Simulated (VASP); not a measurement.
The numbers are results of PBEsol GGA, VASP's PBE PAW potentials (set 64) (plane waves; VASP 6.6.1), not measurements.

A VASP calculation is set up with these files.

INCAR:
```
SYSTEM = Si2N2O
PREC = Accurate; ENCUT = 520; LREAL = .False.
LASPH = .True.
EDIFF = 1E-7; NELM = 100; ALGO = Normal
ISMEAR = -5
GGA = PS
ISIF = 2
LWAVE = .False.; LCHARG = .True.; LORBIT = 11
NEDOS = 601
LEFG = .True.
```

### POSCAR
```
Si2N2O
1.0
  4.4664876614  -2.7622574279   0.0000000000
  4.4664876614   2.7622574279   0.0000000000
  0.0000000000   0.0000000000   4.8698489225
Si N O
4 4 2
Cartesian
  1.5811632796  -0.8308504159   3.5509190978
  7.3518120432   0.8308504159   1.1159946365
  7.3518120432  -0.8308504159   3.5509190978
  1.5811632796   0.8308504159   1.1159946365
  1.9589227874  -0.6829097767   1.8729950144
  6.9740525354   0.6829097767   4.3079194756
  6.9740525354  -0.6829097767   1.8729950144
  1.9589227874   0.6829097767   4.3079194756
  4.4664876614   1.6058311810   3.7971223443
  4.4664876614  -1.6058311810   1.3621978831
```

### KPOINTS
```
K-points
0
gamma
 5 5 5
0 0 0
```

POTCAR, in this order: Si N O (PBE.64 set). Program: vasp_std.

What VASP printed:

### OSZICAR
```
       N       E                     dE             d eps       ncg     rms          rms(c)
DAV:   1     0.264568988845E+03    0.26457E+03   -0.24397E+04  1620   0.147E+03
DAV:   2    -0.759103495248E+02   -0.34048E+03   -0.33130E+03  2194   0.314E+02
DAV:   3    -0.957686449920E+02   -0.19858E+02   -0.19781E+02  1944   0.848E+01
DAV:   4    -0.961063334548E+02   -0.33769E+00   -0.33686E+00  2008   0.117E+01
DAV:   5    -0.961140811030E+02   -0.77476E-02   -0.77449E-02  1856   0.174E+00    0.249E+01
DAV:   6    -0.853146423311E+02    0.10799E+02   -0.44156E+01  1878   0.332E+01    0.116E+01
DAV:   7    -0.851609633476E+02    0.15368E+00   -0.16265E+00  2152   0.698E+00    0.512E+00
DAV:   8    -0.850978482602E+02    0.63115E-01   -0.89874E-02  1902   0.207E+00    0.165E+00
DAV:   9    -0.850954660352E+02    0.23822E-02   -0.20065E-02  1944   0.968E-01    0.302E-01
DAV:  10    -0.850970755932E+02   -0.16096E-02   -0.30352E-03  2100   0.367E-01    0.144E-01
DAV:  11    -0.850976785854E+02   -0.60299E-03   -0.63789E-04  1944   0.162E-01    0.450E-02
DAV:  12    -0.850977846414E+02   -0.10606E-03   -0.24926E-04  2186   0.936E-02    0.114E-02
DAV:  13    -0.850978029770E+02   -0.18336E-04   -0.51749E-05  2002   0.562E-02    0.109E-02
DAV:  14    -0.850978035597E+02   -0.58274E-06   -0.13191E-05  1944   0.264E-02    0.359E-03
DAV:  15    -0.850978038063E+02   -0.24654E-06   -0.48470E-06  1968   0.137E-02    0.307E-03
DAV:  16    -0.850978037370E+02    0.69245E-07   -0.76084E-07  1944   0.582E-03
   1 F= -.85097804E+02 E0= -.85097804E+02  d E =0.000000E+00
```

**OUTCAR**
```
------------------------ aborting loop because EDIFF is reached ----------------------------------------
  FORCE on cell =-STRESS in cart. coord.  units (eV):
  Direction    XX          YY          ZZ          XY          YZ          ZX
  --------------------------------------------------------------------------------------
  Total       -0.0212224      0.0219244      0.0576688      0.0000000      0.0000000      0.0000000
  in kB       -0.2829631      0.2923231      0.7689106      0.0000000      0.0000000      0.0000000
  external PRESSURE =       0.2594236 kB  Pullay stress =       0.0000000 kB
  volume of cell :      120.16
      direct lattice vectors                 reciprocal lattice vectors
     4.466487661 -2.762257428  0.000000000     0.111944785 -0.181011370  0.000000000
     4.466487661  2.762257428  0.000000000     0.111944785  0.181011370  0.000000000
     0.000000000  0.000000000  4.869848923     0.000000000  0.000000000  0.205345179
  FREE ENERGIE OF THE ION-ELECTRON SYSTEM (eV)
  ---------------------------------------------------
  free  energy   TOTEN  =       -85.0978037370 eV

  energy  without entropy=      -85.0978037370  energy(sigma->0) =      -85.09780374

 total charge

# of ion       s       p       d       tot
------------------------------------------
    1        0.670   0.982   0.000   1.652
    2        0.670   0.982   0.000   1.652
    3        0.670   0.982   0.000   1.652
    4        0.670   0.982   0.000   1.652
    5        1.214   2.729   0.000   3.942
    6        1.214   2.729   0.000   3.942
    7        1.214   2.729   0.000   3.942
    8        1.214   2.729   0.000   3.942
    9        1.547   3.662   0.000   5.209
   10        1.547   3.662   0.000   5.209
--------------------------------------------------
tot         10.629  22.166   0.000  32.796

 Electric field gradients after diagonalization (V/A^2)
 (convention: |V_zz| > |V_xx| > |V_yy|)
----------------------------------------------------------------------
 ion       V_xx      V_yy      V_zz     asymmetry (V_yy - V_xx)/ V_zz
----------------------------------------------------------------------
   1       7.575     0.529    -8.104       0.869
   2       7.575     0.529    -8.104       0.869
   3       7.575     0.529    -8.104       0.869
   4       7.575     0.529    -8.104       0.869
   5      23.156    20.625   -43.780       0.058
   6      23.156    20.625   -43.780       0.058
   7      23.156    20.625   -43.780       0.058
   8      23.156    20.625   -43.780       0.058
   9     -46.574   -39.609    86.183       0.081
  10     -46.574   -39.609    86.183       0.081
```
(Selected blocks of OUTCAR.)

The structure comes from a computed database's Si2N2O entry (Cmc2_1), a phase known from measurement. It was relaxed first.
